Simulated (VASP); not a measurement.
Calculation: PBE GGA, VASP's PBE PAW potentials (set 64) (plane waves; VASP 6.6.1).

The input files of a VASP run:

**INCAR**
```
! general
SYSTEM  = ZnS
PREC    = Accurate
ENCUT   = 400
LREAL   = F   ! projection in real space or not
LASPH   = T   ! aspherical one-centre terms

! electronic loop
EDIFF   = 1E-6   ! SCF stop (eV)
NELM    = 100   ! most electronic steps
ALGO    = Normal   ! blocked Davidson
LMAXMIX = 4

! smearing
ISMEAR  = 0
SIGMA   = 0.05   ! width (eV)

! functional
GGA     = PE   ! PBE

! ions
IBRION  = 2   ! conjugate gradients
NSW     = 40   ! most ionic steps
ISIF    = 2   ! forces and stress, cell fixed
EDIFFG  = -0.01   ! ionic stop

! output
LWAVE   = F
LCHARG  = F
```

POSCAR:
```
ZnS
1
    1.9100000000    -3.3082170000     0.0000000000
    1.9100000000     3.3082170000     0.0000000000
    0.0000000000     0.0000000000     6.2600000000
Zn S
2 2
Direct
  0.6905236718   0.3723035534   0.5000000000
  0.3333330000   0.6666670000   0.0000000000
  0.6666670000   0.3333330000   0.8750000000
  0.3333330000   0.6666670000   0.3750000000
```

KPOINTS:
```
Automatic mesh
0
Gamma
5 5 3
0 0 0
```

POTCAR, in this order: Zn S (PBE.64 set). Program: vasp_std.

Problem. What will the output report for the number of irreducible k-points (NKPTS), number of bands (NBANDS), largest plane-wave count, number of space-group operations, FFT grid (NGX, NGY, NGZ)?

Solution. 
```yaml
number of irreducible k-points (NKPTS): 38
number of bands (NBANDS): 22
largest_plane_wave_count: 1460
number_of_space_group_operations: 1
FFT grid (NGX, NGY, NGZ): 28 × 28 × 42
```

The compound is ZnS in the wurtzite structure, the high-temperature form. In the starting cell one Zn atom is displaced from its ideal site. This run relaxes the ions in a fixed cell.
